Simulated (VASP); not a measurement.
OSZICAR of a VASP run on Al$_{36}$N$_{35}$:

### OSZICAR
```
...
RMM:   4    -0.489687777327E+03    0.26851E-03   -0.65771E-03   363   0.164E-01    0.725E-02
RMM:   5    -0.489687878864E+03   -0.10154E-03   -0.11438E-03   380   0.674E-02    0.508E-02
RMM:   6    -0.489687886766E+03   -0.79021E-05   -0.21398E-04   375   0.300E-02    0.354E-02
RMM:   7    -0.489687887948E+03   -0.11824E-05   -0.60950E-05   315   0.165E-02
   7 F= -.48968789E+03 E0= -.48968714E+03  d E =-.323497E+00
       N       E                     dE             d eps       ncg     rms          rms(c)
DAV:   1    -0.489693637072E+03   -0.57503E-02   -0.94390E-01   384   0.245E+00    0.194E-01
RMM:   2    -0.489693952377E+03   -0.31530E-03   -0.17431E-02   360   0.296E-01    0.103E-01
RMM:   3    -0.489693783865E+03    0.16851E-03   -0.28119E-03   363   0.109E-01    0.599E-02
RMM:   4    -0.489693759680E+03    0.24185E-04   -0.81310E-04   365   0.532E-02    0.342E-02
RMM:   5    -0.489693761329E+03   -0.16485E-05   -0.13822E-04   346   0.223E-02    0.227E-02
RMM:   6    -0.489693759192E+03    0.21368E-05   -0.32751E-05   248   0.114E-02
   8 F= -.48969376E+03 E0= -.48969137E+03  d E =-.329368E+00
       N       E                     dE             d eps       ncg     rms          rms(c)
DAV:   1    -0.489864369634E+03   -0.17061E+00   -0.19783E+01   368   0.112E+01    0.867E-01
RMM:   2    -0.489881023671E+03   -0.16654E-01   -0.39107E-01   360   0.144E+00    0.497E-01
RMM:   3    -0.489877694255E+03    0.33294E-02   -0.46103E-02   362   0.492E-01    0.311E-01
RMM:   4    -0.489876063387E+03    0.16309E-02   -0.19022E-02   362   0.274E-01    0.102E-01
RMM:   5    -0.489876156930E+03   -0.93543E-04   -0.25712E-03   374   0.107E-01    0.692E-02
RMM:   6    -0.489876207466E+03   -0.50536E-04   -0.75389E-04   373   0.520E-02    0.345E-02
RMM:   7    -0.489876201363E+03    0.61036E-05   -0.14865E-04   359   0.258E-02    0.193E-02
RMM:   8    -0.489876207777E+03   -0.64149E-05   -0.51209E-05   285   0.150E-02
   9 F= -.48987621E+03 E0= -.48987621E+03  d E =-.182449E+00
       N       E                     dE             d eps       ncg     rms          rms(c)
DAV:   1    -0.489878513767E+03   -0.23124E-02   -0.28725E-01   424   0.137E+00    0.996E-02
RMM:   2    -0.489878804573E+03   -0.29081E-03   -0.60575E-03   360   0.178E-01    0.611E-02
RMM:   3    -0.489878758786E+03    0.45787E-04   -0.69530E-04   362   0.603E-02    0.401E-02
RMM:   4    -0.489878729278E+03    0.29508E-04   -0.31999E-04   361   0.354E-02    0.132E-02
RMM:   5    -0.489878730526E+03   -0.12482E-05   -0.42250E-05   268   0.139E-02
  10 F= -.48987873E+03 E0= -.48987873E+03  d E =-.184971E+00
       N       E                     dE             d eps       ncg     rms          rms(c)
DAV:   1    -0.489986063800E+03   -0.10733E+00   -0.16954E+01   360   0.106E+01    0.735E-01
RMM:   2    -0.489996315989E+03   -0.10252E-01   -0.30220E-01   360   0.125E+00    0.411E-01
RMM:   3    -0.489992342096E+03    0.39739E-02   -0.41136E-02   362   0.448E-01    0.252E-01
RMM:   4    -0.489991390841E+03    0.95125E-03   -0.12854E-02   362   0.222E-01    0.913E-02
RMM:   5    -0.489991511768E+03   -0.12093E-03   -0.16635E-03   375   0.876E-02    0.561E-02
RMM:   6    -0.489991539517E+03   -0.27749E-04   -0.36342E-04   367   0.416E-02    0.192E-02
RMM:   7    -0.489991545516E+03   -0.59990E-05   -0.93605E-05   342   0.192E-02
  11 F= -.48999155E+03 E0= -.48999155E+03  d E =-.112815E+00
       N       E                     dE             d eps       ncg     rms          rms(c)
DAV:   1    -0.489991559082E+03   -0.19565E-04   -0.20562E-03   408   0.117E-01    0.887E-03
RMM:   2    -0.489991559569E+03   -0.48630E-06   -0.33035E-05   256   0.134E-02    0.605E-03
RMM:   3    -0.489991558924E+03    0.64476E-06   -0.49211E-06   217   0.502E-03    0.391E-03
RMM:   4    -0.489991558789E+03    0.13533E-06   -0.13020E-06   183   0.238E-03
  12 F= -.48999156E+03 E0= -.48999156E+03  d E =-.112828E+00
       N       E                     dE             d eps       ncg     rms          rms(c)
DAV:   1    -0.490012930531E+03   -0.21372E-01   -0.40938E+00   360   0.508E+00    0.344E-01
RMM:   2    -0.490016536633E+03   -0.36061E-02   -0.69783E-02   360   0.594E-01    0.190E-01
RMM:   3    -0.490015857306E+03    0.67933E-03   -0.79614E-03   360   0.206E-01    0.116E-01
RMM:   4    -0.490015579987E+03    0.27732E-03   -0.31098E-03   361   0.110E-01    0.362E-02
RMM:   5    -0.490015614489E+03   -0.34502E-04   -0.46003E-04   380   0.430E-02    0.257E-02
RMM:   6    -0.490015619151E+03   -0.46624E-05   -0.75553E-05   343   0.187E-02
  13 F= -.49001562E+03 E0= -.49001562E+03  d E =-.240604E-01
       N       E                     dE             d eps       ncg     rms          rms(c)
DAV:   1    -0.490016377627E+03   -0.76314E-03   -0.22105E-01   408   0.118E+00    0.795E-02
RMM:   2    -0.490016571645E+03   -0.19402E-03   -0.37625E-03   360   0.138E-01    0.440E-02
RMM:   3    -0.490016537178E+03    0.34467E-04   -0.44502E-04   360   0.487E-02    0.270E-02
RMM:   4    -0.490016524017E+03    0.13161E-04   -0.16707E-04   357   0.257E-02    0.922E-03
RMM:   5    -0.490016526007E+03   -0.19903E-05   -0.24669E-05   237   0.102E-02
  14 F= -.49001653E+03 E0= -.49001653E+03  d E =-.249672E-01
       N       E                     dE             d eps       ncg     rms          rms(c)
DAV:   1    -0.490023787000E+03   -0.72630E-02   -0.22203E+00   360   0.382E+00    0.240E-01
RMM:   2    -0.490026018234E+03   -0.22312E-02   -0.36233E-02   360   0.429E-01    0.132E-01
RMM:   3    -0.490025809607E+03    0.20863E-03   -0.41860E-03   364   0.147E-01    0.845E-02
RMM:   4    -0.490025646506E+03    0.16310E-03   -0.14368E-03   360   0.787E-02    0.239E-02
RMM:   5    -0.490025663487E+03   -0.16981E-04   -0.21965E-04   379   0.301E-02    0.176E-02
RMM:   6    -0.490025666259E+03   -0.27721E-05   -0.38949E-05   261   0.133E-02
  15 F= -.49002567E+03 E0= -.49002567E+03  d E =-.914025E-02
       N       E                     dE             d eps       ncg     rms          rms(c)
DAV:   1    -0.490026115778E+03   -0.45229E-03   -0.24968E-01   384   0.128E+00    0.802E-02
RMM:   2    -0.490026366807E+03   -0.25103E-03   -0.40699E-03   360   0.143E-01    0.444E-02
RMM:   3    -0.490026343450E+03    0.23357E-04   -0.47357E-04   363   0.498E-02    0.284E-02
RMM:   4    -0.490026326505E+03    0.16945E-04   -0.16289E-04   358   0.265E-02    0.845E-03
RMM:   5    -0.490026328561E+03   -0.20559E-05   -0.24658E-05   234   0.103E-02
  16 F= -.49002633E+03 E0= -.49002633E+03  d E =-.980255E-02
       N       E                     dE             d eps       ncg     rms          rms(c)
DAV:   1    -0.490029923126E+03   -0.35966E-02   -0.10257E+00   360   0.260E+00    0.163E-01
RMM:   2    -0.490030892678E+03   -0.96955E-03   -0.15684E-02   360   0.282E-01    0.835E-02
RMM:   3    -0.490030822718E+03    0.69960E-04   -0.18401E-03   361   0.997E-02    0.528E-02
RMM:   4    -0.490030768163E+03    0.54554E-04   -0.63899E-04   360   0.516E-02    0.159E-02
RMM:   5    -0.490030778663E+03   -0.10500E-04   -0.11943E-04   343   0.207E-02    0.117E-02
RMM:   6    -0.490030779710E+03   -0.10469E-05   -0.14149E-05   221   0.824E-03
  17 F= -.49003078E+03 E0= -.49003078E+03  d E =-.445115E-02
       N       E                     dE             d eps       ncg     rms          rms(c)
DAV:   1    -0.490031151616E+03   -0.37295E-03   -0.27309E-01   368   0.134E+00    0.841E-02
RMM:   2    -0.490031410666E+03   -0.25905E-03   -0.41828E-03   360   0.145E-01    0.432E-02
RMM:   3    -0.490031392434E+03    0.18231E-04   -0.49420E-04   361   0.517E-02    0.273E-02
RMM:   4    -0.490031378421E+03    0.14013E-04   -0.17035E-04   357   0.267E-02    0.842E-03
RMM:   5    -0.490031381058E+03   -0.26362E-05   -0.29831E-05   241   0.107E-02
  18 F= -.49003138E+03 E0= -.49003138E+03  d E =-.505250E-02
       N       E                     dE             d eps       ncg     rms          rms(c)
DAV:   1    -0.490033054307E+03   -0.16759E-02   -0.45303E-01   360   0.175E+00    0.116E-01
RMM:   2    -0.490033492445E+03   -0.43814E-03   -0.72577E-03   360   0.198E-01    0.597E-02
RMM:   3    -0.490033467515E+03    0.24930E-04   -0.89839E-04   362   0.707E-02    0.385E-02
RMM:   4    -0.490033445444E+03    0.22071E-04   -0.32900E-04   360   0.369E-02    0.126E-02
RMM:   5    -0.490033450053E+03   -0.46087E-05   -0.61664E-05   286   0.151E-02
  19 F= -.49003345E+03 E0= -.49003345E+03  d E =-.206900E-02
       N       E                     dE             d eps       ncg     rms          rms(c)
DAV:   1    -0.490033517869E+03   -0.72425E-04   -0.31974E-02   416   0.466E-01    0.308E-02
RMM:   2    -0.490033550765E+03   -0.32897E-04   -0.52385E-04   360   0.533E-02    0.167E-02
RMM:   3    -0.490033549598E+03    0.11670E-05   -0.67606E-05   310   0.193E-02    0.110E-02
RMM:   4    -0.490033548340E+03    0.12580E-05   -0.21990E-05   231   0.976E-03
  20 F= -.49003355E+03 E0= -.49003355E+03  d E =-.216728E-02
       N       E                     dE             d eps       ncg     rms          rms(c)
DAV:   1    -0.490034248471E+03   -0.69887E-03   -0.26652E-01   360   0.134E+00    0.904E-02
RMM:   2    -0.490034515051E+03   -0.26658E-03   -0.43749E-03   360   0.151E-01    0.464E-02
RMM:   3    -0.490034497210E+03    0.17841E-04   -0.51986E-04   360   0.536E-02    0.291E-02
RMM:   4    -0.490034484415E+03    0.12795E-04   -0.18721E-04   359   0.280E-02    0.912E-03
RMM:   5    -0.490034487341E+03   -0.29264E-05   -0.34865E-05   253   0.114E-02
  21 F= -.49003449E+03 E0= -.49003449E+03  d E =-.939001E-03
```

Q: Which electronic solver shows in the log?

A: Each ionic step shown in full opens with one blocked Davidson step (DAV) and goes on with RMM-DIIS (RMM). The first ionic step, not shown, takes several Davidson steps. The INCAR had ALGO = Fast.

Q: Can the final energy be trusted as converged?

A: The calculation finished and met its thresholds. It stopped with EDIFF = 1E-5, NELM = 100, NSW = 60 and EDIFFG = -0.03 after 21 ionic steps (PBE GGA, plane waves, VASP's PBE PAW potentials (set 64)).  The cell is charged, with a uniform compensating background, and the energy holds the uncorrected interaction of the charge with its periodic images, so it isn't converged with cell size. The supercell is sampled at Γ alone, which is coarse: total energies, pressure and levels can be off, energies of defects by several tenths of an eV.

The cell is a supercell with a defect, built from AlN (wurtzite): vac_N, charge -3. The run is not spin-polarised, so no state with unpaired spins was tried.
